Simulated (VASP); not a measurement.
Calculation: PBEsol GGA with spin-orbit coupling, VASP's PBE PAW potentials (set 64) (plane waves; VASP).

VASP input:

File POSCAR:
```
CdCl2
1
    1.9085260786     1.1018884219     6.0615308499
   -1.9085260786     1.1018884219     6.0615308499
    0.0000000000    -2.2037758614     6.0615308513
Cd Cl
1 2
Direct
  0.0000000000   0.0000000000   0.0000000000
  0.7454631069   0.7454631069   0.7454631069
  0.2545368931   0.2545368931   0.2545368931
```

### KPOINTS
```
Automatic mesh
0
Gamma
6 6 6
0 0 0
```

**KPOINTS_OPT**
```
k-points along high-symmetry lines
7
Line-mode
Reciprocal
  0.000000   0.000000   0.000000 ! GAMMA
  0.500000   0.500000   0.500000 ! T

  0.500000   0.500000   0.500000 ! T
  0.811162   0.188838   0.500000 ! H_2

  0.500000  -0.188838   0.188838 ! H_0
  0.500000   0.000000   0.000000 ! L

  0.500000   0.000000   0.000000 ! L
  0.000000   0.000000   0.000000 ! GAMMA

  0.000000   0.000000   0.000000 ! GAMMA
  0.344419  -0.344419   0.000000 ! S_0

  0.655581   0.000000   0.344419 ! S_2
  0.500000   0.000000   0.500000 ! F

  0.500000   0.000000   0.500000 ! F
  0.000000   0.000000   0.000000 ! GAMMA
```

### INCAR
```
ALGO = Normal
EDIFF = 1E-6
ENCUT = 400
GGA = PS
GGA_COMPAT = .FALSE.
ISMEAR = 0
LASPH = .TRUE.
LCHARG = .FALSE.
LMAXMIX = 4
LREAL = .FALSE.
LSORBIT = .TRUE.
LWAVE = .FALSE.
MAGMOM = 0 0 0 0 0 0 0 0 0
NELM = 100
PREC = Accurate
SIGMA = 0.05
SYSTEM = CdCl2
```

POTCAR, in this order: Cd Cl (PBE.64 set). Program: vasp_ncl.

### Question
What does the run give for the energy per atom (σ→0), band gap (over mesh and band path)?

### Answer

The energy per atom (σ→0) is -2.817 eV/atom. The band gap (over mesh and band path) comes out as 3.53 eV.

**OSZICAR**
```
...
DAV:  10    -0.845159084373E+01    0.20930E-03   -0.27835E-03  2586   0.753E-01    0.103E-01
DAV:  11    -0.845161831380E+01   -0.27470E-04   -0.48075E-04  2476   0.285E-01    0.569E-02
DAV:  12    -0.845163406269E+01   -0.15749E-04   -0.31348E-05  2660   0.510E-02    0.133E-02
DAV:  13    -0.845163879223E+01   -0.47295E-05   -0.66587E-06  2562   0.277E-02    0.616E-03
DAV:  14    -0.845163958926E+01   -0.79703E-06   -0.75699E-07  1942   0.109E-02
   1 F= -.84516396E+01 E0= -.84516396E+01  d E =-.854592E-12  mag=    -0.0000    -0.0000    -0.0000
       N       E                     dE             ncg
       N       E                     dE             ncg
```

The structure comes from a computed database's CdCl2 entry (R-3m); how it stands against other phases isn't given here. It was relaxed first.
